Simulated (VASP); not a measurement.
Method: RPBE GGA, VASP's PBE PAW potentials (set 64) (plane waves; VASP).

The input files of a VASP run:

INCAR:
```
ALGO=Normal
EDIFF=1E-7
ENCUT=520
GGA=RP
ICHARG=11
ISMEAR=0
LASPH=.TRUE.
LCHARG=.FALSE.
LORBIT=11
LREAL=.FALSE.
LWAVE=.FALSE.
NELM=100
PREC=Accurate
SIGMA=0.05
SYSTEM=Be
```

File KPOINTS:
```
k-points along high-symmetry lines
10
Line-mode
Reciprocal
  0.000000   0.000000   0.000000 ! GAMMA
  0.000000   0.500000   0.000000 ! M

  0.000000   0.500000   0.000000 ! M
 -0.333333   0.666667   0.000000 ! K

 -0.333333   0.666667   0.000000 ! K
  0.000000   0.000000   0.000000 ! GAMMA

  0.000000   0.000000   0.000000 ! GAMMA
  0.000000   0.000000   0.500000 ! A

  0.000000   0.000000   0.500000 ! A
  0.000000   0.500000   0.500000 ! L

  0.000000   0.500000   0.500000 ! L
 -0.333333   0.666667   0.500000 ! H

 -0.333333   0.666667   0.500000 ! H
  0.000000   0.000000   0.500000 ! A

  0.000000   0.500000   0.500000 ! L
  0.000000   0.500000   0.000000 ! M

 -0.333333   0.666667   0.500000 ! H
 -0.333333   0.666667   0.000000 ! K
```

POSCAR:
```
Be
1.0
  1.1436071834  -1.9807855715   0.0000000000
  1.1436071834   1.9807855715   0.0000000000
  0.0000000000   0.0000000000   3.5855630218
Be
2
Direct
  0.3333330000   0.6666670000   0.2500000000
  0.6666670000   0.3333330000   0.7500000000
```

POTCAR, in this order: Be (PBE.64 set). Program: vasp_std. Read from the step before: CHGCAR.

The run wrote:

OSZICAR:
```
       N       E                     dE             d eps       ncg     rms          rms(c)
DAV:   1    -0.131727147007E+01   -0.13173E+01   -0.17997E+03  1092   0.534E+02
DAV:   2    -0.616693703785E+01   -0.48497E+01   -0.45776E+01  1662   0.610E+01
DAV:   3    -0.620673643028E+01   -0.39799E-01   -0.39046E-01  1380   0.488E+00
DAV:   4    -0.620679443982E+01   -0.58010E-04   -0.58003E-04  1572   0.159E-01
DAV:   5    -0.620679468515E+01   -0.24532E-06   -0.24564E-06  1368   0.485E-03
DAV:   6    -0.620679468774E+01   -0.25928E-08   -0.18179E-08  1440   0.286E-04
   1 F= -.62067947E+01 E0= -.62051499E+01  d E =-.328951E-02
```

OUTCAR:
```
 val. band max:        5.8685548063   @ k =  -0.3333   0.6667   0.0000

 cond. band min:       6.1328597433   @ k =   0.0000   0.3889   0.0000



 k-point     1 :       0.0000    0.0000    0.0000
  band No.  band energies     occupation
      1      -4.3532      2.00000
      2       2.6024      2.00000
      3       7.9575      0.00000
      4      22.6300      0.00000
      5      22.6300      0.00000
      6      25.4526      0.00000

 k-point     2 :       0.0000    0.0556    0.0000
  band No.  band energies     occupation
      1      -4.2650      2.00000
      2       2.7163      2.00000
      3       7.9870      0.00000
      4      21.8831      0.00000
      5      22.0739      0.00000
      6      25.4651      0.00000

 k-point     3 :       0.0000    0.1111    0.0000
  band No.  band energies     occupation
      1      -4.0003      2.00000
      2       3.0575      2.00000
      3       8.0695      0.00000
      4      20.0801      0.00000
      5      20.9680      0.00000
      6      25.4054      0.00000

 k-point     4 :       0.0000    0.1667    0.0000
  band No.  band energies     occupation
      1      -3.5588      2.00000
      2       3.6250      2.00000
      3       8.1802      0.00000
      4      17.8798      0.00000
      5      19.8013      0.00000
      6      25.1184      0.00000

 k-point     5 :       0.0000    0.2222    0.0000
  band No.  band energies     occupation
      1      -2.9407      2.00000
      2       4.4165      2.00000
      3       8.2475      0.00000
      4      15.7241      0.00000
      5      18.7321      0.00000
      6      23.7259      0.00000

 k-point     6 :       0.0000    0.2778    0.0000
  band No.  band energies     occupation
      1      -2.1474      2.00000
      2       5.4277      2.00000
      3       8.0862      0.00000
      4      13.9763      0.00000
      5      17.8205      0.00000
      6      21.3703      0.00000

...
```

The density is held fixed in this step, so its total energy and stress have no physical meaning.

The crystal is Be in the hcp structure. It was relaxed first. It is a metal: band 2 crosses the Fermi level, so the printed band max and band min are only the highest filled and lowest empty levels among the sampled k-points, not the edges of a gap.
